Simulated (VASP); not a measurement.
# A VASP study of CsNaIBr (rev-vdW-DF2): structure first, properties next, part 4 of 6

Wanted: the relaxed cell of CsNaIBr and its properties. The cell is invented: it takes the structure of a Materials Project entry for CsI (space group 225 there), with some of its atoms replaced by other elements, volume scaled by an estimate. It may not be a known or stable phase.

VASP 6.6.1, plane waves and PAW; the level of theory is named at each step.

So far, gap on the k-mesh (eV): step 2 (rough relaxation of the start cell) 3.20; step 3 (relaxing cell and atoms (rev-vdW-DF2)) 3.21; step 4 (density, ELF and potential (rev-vdW-DF2)) 3.21; step 6 (density of states (rev-vdW-DF2)) 3.20. The relaxed cell has a = 4.860, c = 7.290 Å (conventional setting).

## 8. Field gradients at the nuclei (rev-vdW-DF2)

Level of this step: rev-vdW-DF2; plane waves and PAW (Cs_sv, I, Br, Na_pv); invented cell (VASP).

Field gradients probe how far the charge around each nucleus departs from cubic symmetry; LASPH keeps the non-spherical terms inside the spheres.

INCAR reads:

```
SYSTEM = CsNaIBr
PREC = Accurate
ENCUT = 400
EDIFF = 1E-07
NELM = 100
ISMEAR = -1
SIGMA = 0.05
LREAL = .FALSE.
ALGO = Normal
GGA = MK
AGGAC = 0
LUSE_VDW = .TRUE.
PARAM1 = 0.1234
PARAM2 = 0.711357
ZAB_VDW = -1.8867
LASPH = .TRUE.
NBANDS = 21
LORBIT = 11
LWAVE = .FALSE.
LCHARG = .FALSE.
KPAR = 2
LEFG = .TRUE.
```

POSCAR reads:

```
CsNaIBr
1.0
    4.8599419625      0.0000000000      0.0000000000
    0.0000000000      4.8599419625      0.0000000000
    0.0000000000      0.0000000000      7.2899834266
Cs I Br Na
1 1 1 1
Direct
    0.0000000000      0.0000000000      0.0000000000
    0.0000000000      0.0000000000      0.5000000000
    0.5000000000      0.5000000000      0.0000000000
    0.5000000000      0.5000000000      0.5000000000
```

KPOINTS reads:

```
Automatic mesh
0
Gamma
5 5 3
0 0 0
```

Potentials, in the order of the species: Cs_sv, I, Br and Na_pv (PBE family, release 64).

Run with:

```
mpirun -np 2 vasp_std
```

Log:

```text
[... set-up lines as in an earlier step ...]
 entering main loop
       N       E                     dE             d eps       ncg     rms          rms(c)
DAV:   1     0.203901378709E+03    0.20390E+03   -0.11063E+04   512   0.101E+03
DAV:   2     0.150447813443E+02   -0.18886E+03   -0.17995E+03   671   0.226E+02
DAV:   3    -0.354467298358E+01   -0.18589E+02   -0.18537E+02   614   0.793E+01
DAV:   4    -0.397918383495E+01   -0.43451E+00   -0.43427E+00   623   0.145E+01
DAV:   5    -0.398883996809E+01   -0.96561E-02   -0.96550E-02   650   0.190E+00    0.241E+00
DAV:   6    -0.357439736839E+01    0.41444E+00   -0.63601E-01   594   0.326E+00    0.144E+00
DAV:   7    -0.348676995106E+01    0.87627E-01   -0.31151E-01   692   0.234E+00    0.908E-01
DAV:   8    -0.347316045484E+01    0.13609E-01   -0.36371E-02   659   0.111E+00    0.187E-01
DAV:   9    -0.347163948925E+01    0.15210E-02   -0.53631E-03   682   0.355E-01    0.184E-01
DAV:  10    -0.347077917492E+01    0.86031E-03   -0.94258E-04   654   0.177E-01    0.326E-02
DAV:  11    -0.347041305353E+01    0.36612E-03   -0.90970E-04   686   0.169E-01    0.304E-02
DAV:  12    -0.347044651985E+01   -0.33466E-04   -0.22325E-04   592   0.626E-02    0.214E-02
DAV:  13    -0.347044512436E+01    0.13955E-05   -0.13962E-05   659   0.172E-02    0.175E-02
DAV:  14    -0.347044441324E+01    0.71111E-06   -0.17236E-06   564   0.645E-03    0.316E-03
DAV:  15    -0.347044441709E+01   -0.38433E-08   -0.28807E-07   609   0.273E-03
ion   1
     0.0000000     0.0000000     0.0000000    -0.1408484     0.0000000     0.0000000
     0.0000593     0.0000000     0.0000000    -0.1408484     0.0000000     0.0000000
     0.0000817     0.0000000     0.0000000    -0.1408484     0.0000000     0.0000000
     0.0001125     0.0000000     0.0000000    -0.1408484     0.0000000     0.0000000
     0.0001549     0.0000000     0.0000000    -0.1408484     0.0000000     0.0000000

     0.0000000     0.0000000     0.0000000   -23.3300796     0.0000000     0.0000000
     0.0000593     0.0000000     0.0000000   -23.3240144     0.0000000     0.0000000
     0.0000817     0.0000000     0.0000000   -23.3208880     0.0000000     0.0000000
     0.0001125     0.0000000     0.0000000   -23.3159738     0.0000000     0.0000000
     0.0001549     0.0000000     0.0000000   -23.3082827     0.0000000     0.0000000

ion   2
     0.0000000     0.0000000     0.0000000     0.7910164     0.0000000     0.0000000
     0.0000584     0.0000000     0.0000000     0.7910164     0.0000000     0.0000000
     0.0000804     0.0000000     0.0000000     0.7910164     0.0000000     0.0000000
     0.0001108     0.0000000     0.0000000     0.7910164     0.0000000     0.0000000
     0.0001525     0.0000000     0.0000000     0.7910164     0.0000000     0.0000000

     0.0000000     0.0000000     0.0000000   121.4246880     0.0000000     0.0000000
     0.0000584     0.0000000     0.0000000   121.3960864     0.0000000     0.0000000
     0.0000804     0.0000000     0.0000000   121.3811300     0.0000000     0.0000000
     0.0001108     0.0000000     0.0000000   121.3574895     0.0000000     0.0000000
     0.0001525     0.0000000     0.0000000   121.3202815     0.0000000     0.0000000

ion   3
     0.0000000     0.0000000    -0.0000000    -1.5394368    -0.0000000     0.0000000
     0.0000501     0.0000000    -0.0000000    -1.5394368    -0.0000000     0.0000000
     0.0000689     0.0000000    -0.0000000    -1.5394368    -0.0000000     0.0000000
     0.0000949     0.0000000    -0.0000000    -1.5394368    -0.0000000     0.0000000
     0.0001307     0.0000000    -0.0000000    -1.5394368    -0.0000000     0.0000000

     0.0000000     0.0000000    -0.0000000   -72.4230761    -0.0000000     0.0000000
     0.0000501     0.0000000    -0.0000000   -72.4196544    -0.0000000     0.0000000
     0.0000689     0.0000000    -0.0000000   -72.4177431    -0.0000000     0.0000000
     0.0000949     0.0000000    -0.0000000   -72.4146490    -0.0000000     0.0000000
     0.0001307     0.0000000    -0.0000000   -72.4096646    -0.0000000     0.0000000

ion   4
     0.0000000     0.0000000     0.0000000    -0.0713436     0.0000000     0.0000000
     0.0000330     0.0000000     0.0000000    -0.0713436     0.0000000     0.0000000
     0.0000455     0.0000000     0.0000000    -0.0713436     0.0000000     0.0000000
     0.0000627     0.0000000     0.0000000    -0.0713436     0.0000000     0.0000000
     0.0000863     0.0000000     0.0000000    -0.0713435     0.0000000     0.0000000

     0.0000000     0.0000000     0.0000000    -2.8332016     0.0000000     0.0000000
     0.0000330     0.0000000     0.0000000    -2.8331994     0.0000000     0.0000000
     0.0000455     0.0000000     0.0000000    -2.8331980     0.0000000     0.0000000
     0.0000627     0.0000000     0.0000000    -2.8331956     0.0000000     0.0000000
     0.0000863     0.0000000     0.0000000    -2.8331916     0.0000000     0.0000000

   1 F= -.34704444E+01 E0= -.34704444E+01  d E =-.109209E-09
```

Wall time 74 s (2 MPI ranks of Intel Xeon Platinum 8259CL at 2.50GHz (Skylake/Cascade Lake), shared host); peak memory 0.98 GiB; 2.4 min of CPU time.

From OUTCAR (step 8):

```text
   NELECT =      30.0000    total number of electrons

 E-fermi :   0.2917

 k-point     1 :       0.0000    0.0000    0.0000
  band No.  band energies     occupation
    ...
     11      -1.1751      2.00000
     12      -1.1751      2.00000
     13      -0.8747      2.00000
     14      -0.8628      2.00000
     15      -0.8628      2.00000
     16       2.3566      0.00000
     17       4.2240      0.00000
     18       5.3131      0.00000
     19       5.9748      0.00000
     20       5.9748      0.00000
    ...

Total vdW correction in eV:      6.9493967

  Total        0.0219187      0.0219187      0.0264693      0.0000000      0.0000000      0.0000000
  in kB        0.2039556      0.2039556      0.2463003      0.0000000      0.0000000      0.0000000
  external PRESSURE =       0.2180705 kB  Pullay stress =       0.0000000 kB

  FREE ENERGIE OF THE ION-ELECTRON SYSTEM (eV)
  ---------------------------------------------------
  free  energy   TOTEN  =        -3.4704444171 eV

  energy  without entropy=       -3.4704444170  energy(sigma->0) =       -3.47044442

Total vdW correction in eV:      6.9493941

 Electric field gradients after diagonalization (V/A^2)
 (convention: |V_zz| > |V_xx| > |V_yy|)
----------------------------------------------------------------------
 ion       V_xx      V_yy      V_zz     asymmetry (V_yy - V_xx)/ V_zz
----------------------------------------------------------------------
   1     -14.744   -14.744    29.488       0.000
   2      76.497    76.497  -152.993       0.000
   3     -45.460   -45.460    90.919       0.000
   4      -1.862    -1.862     3.725       0.000
----------------------------------------------------------------------

[... 10 parts as in an earlier step ...]

[... 8 further parts left out ...]
```

This step gave:

```
SCF cycles           : 15
bands                : 21
irreducible k-points : 12
free energy (TOTEN)  : -3.470 eV
Fermi energy         : 0.2917 eV
pressure             : 0.02181 GPa
valence top at k     : 0.4, 0.4, 0
gap on the k-mesh    : 3.209 eV
```

Electric field gradients, by row:

| atom | Vxx (V/Å²) | Vyy (V/Å²) | Vzz (V/Å²) | asymmetry |
| --- | --- | --- | --- | --- |
| Cs1 | -14.74 | -14.74 | 29.49 | 0 |
| I2 | 76.5 | 76.5 | -153 | 0 |
| Br3 | -45.46 | -45.46 | 90.92 | 0 |
| Na4 | -1.862 | -1.862 | 3.725 | 0 |

The largest gradient, -152.99 V/Å², sits on I2; times the quadrupole moment of a nucleus that has one, it gives the coupling that NMR and NQR see.

## 9. Bands along the symmetry lines (r2SCAN)

This step: r2SCAN; plane waves and PAW (Cs_sv, I, Br, Na_pv); invented cell (VASP 6.6.1).

The mesh alone shows little of the dispersion and can miss band extrema, so KPOINTS_OPT adds a path through the symmetry points after the self-consistent cycle. r2SCAN adds the kinetic-energy density, costs more than a GGA and is run with LASPH.

INCAR reads:

```
SYSTEM = CsNaIBr
PREC = Accurate
ENCUT = 400
EDIFF = 1E-06
NELM = 100
ISMEAR = -1
SIGMA = 0.05
LREAL = .FALSE.
ALGO = Normal
METAGGA = R2SCAN
LASPH = .TRUE.
NBANDS = 29
LORBIT = 11
LWAVE = .FALSE.
LCHARG = .FALSE.
KPAR = 2
```

POSCAR is that of step 8.

KPOINTS is that of step 8.

KPOINTS_OPT reads:

```
Line mode
16
Line-mode
Reciprocal
  0.00000000   0.00000000   0.00000000 GAMMA
  0.00000000   0.50000000   0.00000000 X

  0.00000000   0.50000000   0.00000000 X
  0.50000000   0.50000000   0.00000000 M

  0.50000000   0.50000000   0.00000000 M
  0.00000000   0.00000000   0.00000000 GAMMA

  0.00000000   0.00000000   0.00000000 GAMMA
  0.00000000   0.00000000   0.50000000 Z

  0.00000000   0.00000000   0.50000000 Z
  0.00000000   0.50000000   0.50000000 R

  0.00000000   0.50000000   0.50000000 R
  0.50000000   0.50000000   0.50000000 A

  0.50000000   0.50000000   0.50000000 A
  0.00000000   0.00000000   0.50000000 Z

  0.00000000   0.50000000   0.00000000 X
  0.00000000   0.50000000   0.50000000 R

  0.50000000   0.50000000   0.00000000 M
  0.50000000   0.50000000   0.50000000 A
```

Run with:

```
mpirun -np 2 vasp_std
```

Log:

```text
[banner, memory and clock lines left out]
running    2 mpi-ranks, on    1 nodes
 distrk:  each k-point on    1 cores,    2 groups
 distr:  one band on    1 cores,    1 groups

 POSCAR found type information on POSCAR CsI BrNa
 POSCAR found :  4 types and       4 ions
 [... a notice as in an earlier step ...]

 LDA part: xc-table for (None), standard interpolation
 POSCAR, INCAR and KPOINTS ok, starting setup
 FFT: planning ... GRIDC
 FFT: planning ... GRID_SOFT
 FFT: planning ... GRID
 WAVECAR not read
 entering main loop
       N       E                     dE             d eps       ncg     rms          rms(c)
DAV:   1     0.132930889921E+03    0.13293E+03   -0.10990E+04   696   0.749E+02
DAV:   2    -0.563097294431E+02   -0.18924E+03   -0.17344E+03   832   0.190E+02
DAV:   3    -0.779727669203E+02   -0.21663E+02   -0.21532E+02   902   0.691E+01
DAV:   4    -0.784367106373E+02   -0.46394E+00   -0.46357E+00   835   0.115E+01
DAV:   5    -0.784458290944E+02   -0.91185E-02   -0.91180E-02   904   0.160E+00    0.286E+00
DAV:   6    -0.730601345616E+02    0.53857E+01   -0.98273E-01   726   0.570E+00    0.238E+00
DAV:   7    -0.729688141720E+02    0.91320E-01   -0.52766E-01   838   0.281E+00    0.116E+00
DAV:   8    -0.729736198368E+02   -0.48057E-02   -0.44672E-02   855   0.983E-01    0.629E-01
DAV:   9    -0.729720763551E+02    0.15435E-02   -0.21100E-02   789   0.794E-01    0.234E-01
DAV:  10    -0.729719137400E+02    0.16262E-03   -0.58606E-03   881   0.284E-01    0.147E-01
DAV:  11    -0.729714405842E+02    0.47316E-03   -0.95896E-04   899   0.142E-01    0.471E-02
DAV:  12    -0.729713472798E+02    0.93304E-04   -0.30273E-04   902   0.742E-02    0.288E-02
DAV:  13    -0.729713653013E+02   -0.18021E-04   -0.57230E-05   781   0.339E-02    0.534E-03
DAV:  14    -0.729713640796E+02    0.12216E-05   -0.30662E-06   841   0.762E-03    0.524E-03
DAV:  15    -0.729713639958E+02    0.83832E-07   -0.49864E-07   690   0.388E-03
   1 F= -.72971364E+02 E0= -.72971364E+02  d E =-.558828E-10
 Start KPOINTS_OPT (optional k-point list driver)
k-point batch [1-12\144]
       N       E                     dE             ncg
DAV:   1    -0.102899808659E+04   -0.37127E+04      696
DAV:   2    -0.338155793437E+04   -0.23526E+04      830
DAV:   3    -0.363933339079E+04   -0.25778E+03      913
DAV:   4    -0.364466483248E+04   -0.53314E+01      817
DAV:   5    -0.364477297075E+04   -0.10814E+00      901
DAV:   6    -0.364477632124E+04   -0.33505E-02      868
DAV:   7    -0.364477639125E+04   -0.70019E-04      928
DAV:   8    -0.364477639304E+04   -0.17809E-05      631
DAV:   9    -0.364477639315E+04   -0.11201E-06      483
[...]
k-point batch [133-144\144]
       N       E                     dE             ncg
DAV:   1    -0.133826593077E+04   -0.10451E+05      728
DAV:   2    -0.344179078888E+04   -0.21035E+04      826
DAV:   3    -0.366775896818E+04   -0.22597E+03      931
DAV:   4    -0.367236297720E+04   -0.46040E+01      862
DAV:   5    -0.367246349739E+04   -0.10052E+00      908
DAV:   6    -0.367246690903E+04   -0.34116E-02      921
DAV:   7    -0.367246698144E+04   -0.72405E-04      935
DAV:   8    -0.367246698484E+04   -0.33972E-05      761
DAV:   9    -0.367246698502E+04   -0.18484E-06      583
```

The job ended after 4.2 min (2 MPI ranks; peak memory 0.49 GiB; 8.4 min of CPU time).

Parts of OUTCAR (step 9):

```text
   NELECT =      30.0000    total number of electrons

 E-fermi :   0.0790

 k-point     1 :       0.0000    0.0000    0.0000
  band No.  band energies     occupation
    ...
     11      -1.4318      2.00000
     12      -1.4318      2.00000
     13      -1.1265      2.00000
     14      -1.1193      2.00000
     15      -1.1193      2.00000
     16       2.9318      0.00000
     17       4.5256      0.00000
     18       5.9506      0.00000
     19       6.3646      0.00000
     20       6.3646      0.00000
    ...

  Total        0.4086864      0.4086864      0.5155997      0.0000000     -0.0000000     -0.0000000
  in kB        3.8028752      3.8028752      4.7977163      0.0000000     -0.0000000     -0.0000000
  external PRESSURE =       4.1344889 kB  Pullay stress =       0.0000000 kB

  FREE ENERGIE OF THE ION-ELECTRON SYSTEM (eV)
  ---------------------------------------------------
  free  energy   TOTEN  =       -72.9713639958 eV

  energy  without entropy=      -72.9713639958  energy(sigma->0) =      -72.97136400

[... 9 parts as in an earlier step ...]

[... 9 further parts left out ...]
```

Numbers from this step:

| Property | Result |
| --- | --- |
| bands | 29 |
| free energy (TOTEN) | -72.9714 eV |
| Fermi energy | 0.079 eV |
| pressure | 0.4134 GPa |
| least gap on mesh and path | 4.004 eV |
| least direct gap on mesh and path | 4.051 eV |
| valence top at k | 0.5, 0.5, 0 |

Electronic bands along the path, in eV, zero at the valence-band top; v1 is the highest filled band, c1 the lowest empty one:

| point | v4 | v3 | v2 | v1 | c1 | c2 | c3 | c4 |
| --- | --- | --- | --- | --- | --- | --- | --- | --- |
| Γ | -0.36 | -0.05 | -0.05 | -0.05 | 4.00 | 5.60 | 7.02 | 7.44 |
| 0.47 of the way | -0.46 | -0.37 | -0.26 | -0.08 | 4.79 | 6.33 | 6.73 | 7.54 |
| X | -0.70 | -0.61 | -0.26 | -0.11 | 6.12 | 6.25 | 6.64 | 7.86 |
| 0.47 of the way | -0.64 | -0.45 | -0.35 | -0.06 | 5.69 | 5.94 | 6.37 | 7.11 |
| M | -0.57 | -0.02 | -0.02 | 0.00 | 4.91 | 5.57 | 5.57 | 7.99 |
| 0.53 of the way | -0.69 | -0.69 | -0.07 | -0.07 | 5.34 | 6.34 | 6.84 | 7.02 |
| Γ | -0.36 | -0.05 | -0.05 | -0.05 | 4.00 | 5.60 | 7.02 | 7.44 |
| 0.53 of the way | -0.37 | -0.37 | -0.06 | -0.06 | 4.40 | 5.71 | 6.66 | 7.17 |
| Z | -0.37 | -0.37 | -0.07 | -0.07 | 4.83 | 5.84 | 6.15 | 6.88 |
| 0.47 of the way | -0.40 | -0.40 | -0.34 | -0.32 | 5.42 | 6.22 | 6.67 | 7.25 |
| R | -0.61 | -0.57 | -0.42 | -0.29 | 5.98 | 6.02 | 7.46 | 8.00 |
| 0.47 of the way | -0.70 | -0.47 | -0.41 | -0.36 | 6.32 | 6.35 | 6.71 | 7.23 |
| A | -0.62 | -0.57 | -0.05 | -0.05 | 5.55 | 6.78 | 6.78 | 7.45 |
| 0.47 of the way | -0.82 | -0.56 | -0.39 | -0.09 | 6.28 | 6.45 | 7.10 | 7.16 |
| Z | -0.37 | -0.37 | -0.07 | -0.07 | 4.83 | 5.84 | 6.15 | 6.88 |
| jump to X | -0.70 | -0.61 | -0.26 | -0.11 | 6.12 | 6.25 | 6.64 | 7.86 |
| 0.47 of the way | -0.61 | -0.56 | -0.34 | -0.27 | 6.06 | 6.07 | 7.06 | 8.13 |
| R | -0.61 | -0.57 | -0.42 | -0.29 | 5.98 | 6.02 | 7.46 | 8.00 |
| jump to M | -0.57 | -0.02 | -0.02 | 0.00 | 4.91 | 5.57 | 5.57 | 7.99 |
| 0.53 of the way | -0.60 | -0.32 | -0.04 | -0.04 | 5.21 | 6.02 | 6.02 | 8.23 |
| A | -0.62 | -0.57 | -0.05 | -0.05 | 5.55 | 6.78 | 6.78 | 7.45 |

Of the projections kept (Cs, I, Br, Na), the largest for each band there; the rest of the weight can lie on other orbitals:

| point | v4 | v3 | v2 | v1 | c1 | c2 | c3 | c4 |
| --- | --- | --- | --- | --- | --- | --- | --- | --- |
| Γ | I 0.92 | I 0.71 | Br 0.88 | Br 0.88 | Na 0.46 | Cs 0.75 | Cs 0.35 | Cs 0.73 |
| X | Br 0.99 | Br 0.97 | I 1.00 | I 0.89 | I 0.50 | Br 0.43 | I 0.50 | Cs 0.59 |
| M | Br 1.00 | Br 0.85 | Br 0.85 | I 0.90 | Na 0.73 | Cs 0.68 | Cs 0.68 | Cs 0.65 |
| Γ | I 0.92 | I 0.71 | Br 0.88 | Br 0.88 | Na 0.46 | Cs 0.75 | Cs 0.35 | Cs 0.73 |
| Z | I 0.99 | I 0.99 | Br 0.92 | Br 0.92 | Na 0.42 | Cs 0.83 | Br 0.33 | I 1.00 |
| R | Br 0.97 | I 0.67 | Br 0.79 | I 1.00 | I 0.61 | I 0.28 | I 0.39 | I 0.53 |

The gap moves by +0.82 eV against rev-vdW-DF2.

The path shows an indirect gap of 4.00 eV (valence top at M, conduction bottom at Γ). The least direct gap is 4.05 eV.

[end of part 4 of 6]

[Lines on the potential files, build, host, timing and source positions are cut from VASP's logs without a mark.]

[Logs are printed without paths, hosts, clocks, repeated set-up lines and the standing remarks that a program may print on its own settings, such as how far it seeks lower states.]

[Hosts, paths, dates, database ids (printed as entryN), source tags and the programs' standing remarks are cut or masked in the printed files.]

[A measured line is paired with the nearest computed mode of its activity, which favours agreement.]

[In band tables of VASP the shares of atoms and orbitals are scaled to a sum of 1 inside the atoms' spheres.]
